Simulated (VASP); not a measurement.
Input:

```cif
data_Te4Tm4
_chemical_formula_sum 'Tm4 Te4'
_space_group_name_H-M_alt 'Fm-3m'
_space_group_IT_number 225
_space_group_name_Hall '-F 4 2 3'
_cell_length_a 5.99265
_cell_length_b 5.99265
_cell_length_c 5.99265
_cell_angle_alpha 90.000
_cell_angle_beta 90.000
_cell_angle_gamma 90.000
loop_
_atom_site_label
_atom_site_type_symbol
_atom_site_symmetry_multiplicity
_atom_site_Wyckoff_symbol
_atom_site_fract_x
_atom_site_fract_y
_atom_site_fract_z
_atom_site_occupancy
Tm1 Tm 4 b 0.50000 0.50000 0.50000 1
Te1 Te 4 a 0.00000 0.00000 0.00000 1
```
(The calculation used a cell of 2 atoms; values per cell refer to that cell.)

Computed with PBEsol GGA, VASP's PBE PAW potentials (set 64) (plane waves; VASP 6.6.1). Run with 480 eV cut-off, 10×10×10 Γ-centred mesh, first-order Methfessel-Paxton smearing of 0.10 eV, potentials Tm_3 Te.

The 4f electrons are frozen in the core of the lanthanide potential, so 4f levels, which can set the real gap, and their magnetism are missing. This potential also fixes Tm as trivalent, whereas real TmTe is divalent at ambient pressure: the starting cell is therefore too small, and the valence change under pressure is missing. The volumes below are for hypothetical, all-trivalent TmTe.

Each relaxation starts from this cell; other phases were not tried.

**Question.** The cell is relaxed at 5 GPa. What happens?

**Answer.** The volume per atom goes from 26.90 to 25.33 Å³ (-5.8 %), and the cell becomes a = 5.874 Å, b = 5.874 Å, c = 5.874 Å, α = 90.00°, β = 90.00°, γ = 90.00°, space group Fm-3m.

**Question.** The cell is relaxed at 15 GPa. What happens?

**Answer.** The volume per atom goes from 26.90 to 23.20 Å³ (-13.7 %), and the cell becomes a = b = c = 5.7045 Å, α = β = γ = 90.00°, space group Fm-3m.

Failed runs are left out, and for metals the shear rows, which the mesh's noise covers.

The structure comes from a computed database's TmTe entry (Fm-3m); how it stands against other phases isn't given here. The electron count is odd and the run is not spin-polarised, which forces a metal.
